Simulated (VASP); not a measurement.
Given:

```
CELL_PARAMETERS angstrom
      4.20491     0.00000     0.00000
      0.00000     4.40355     0.00000
      0.00000     0.00000    25.12482
ATOMIC_POSITIONS crystal
  B  0.02375 0.88029 0.66882
  B  0.52375 0.61971 0.66882
  B  0.99863 0.41501 0.62863
  B  0.49863 0.08499 0.62863
  B  0.00063 0.91593 0.57558
  B  0.50063 0.58407 0.57558
  B  0.99974 0.41665 0.52541
  B  0.49974 0.08335 0.52541
  B  0.99974 0.91665 0.47459
  B  0.49974 0.58335 0.47459
  B  0.00063 0.41593 0.42442
  B  0.50063 0.08407 0.42442
  B  0.99863 0.91501 0.37137
  B  0.49863 0.58499 0.37137
  B  0.02375 0.38029 0.33118
  B  0.52375 0.11971 0.33118
  N  0.35664 0.90529 0.67557
  N  0.85664 0.59471 0.67557
  N  0.37184 0.41350 0.62798
  N  0.87184 0.08650 0.62798
  N  0.37460 0.91771 0.57575
  N  0.87460 0.58229 0.57575
  N  0.37416 0.41657 0.52546
  N  0.87416 0.08343 0.52546
  N  0.37416 0.91657 0.47454
  N  0.87416 0.58343 0.47454
  N  0.37460 0.41771 0.42425
  N  0.87460 0.08229 0.42425
  N  0.37184 0.91350 0.37202
  N  0.87184 0.58650 0.37202
  N  0.35664 0.40529 0.32443
  N  0.85664 0.09471 0.32443
```

These are PBEsol GGA, VASP's PBE PAW potentials (set 64) (plane waves; VASP 6.6.1) values and carry that method's errors. Numerical set-up: PREC = Normal, LREAL = Auto, 450 eV cut-off, 5×5×1 Γ-centred mesh, Gaussian smearing of 0.050 eV, potentials B N.

At this cut-off the stress carries a Pulay error, which pulls relaxed volumes low.

Task: What does the run give for the energy per atom (σ→0)?

Result: 
```yaml
energy per atom (σ→0): -8.973 eV/atom
```

Only differences to runs with the same potentials and settings are physical.

The cell is a thin slab with vacuum, built from BN (wurtzite, a metastable high-pressure form): (110) face.
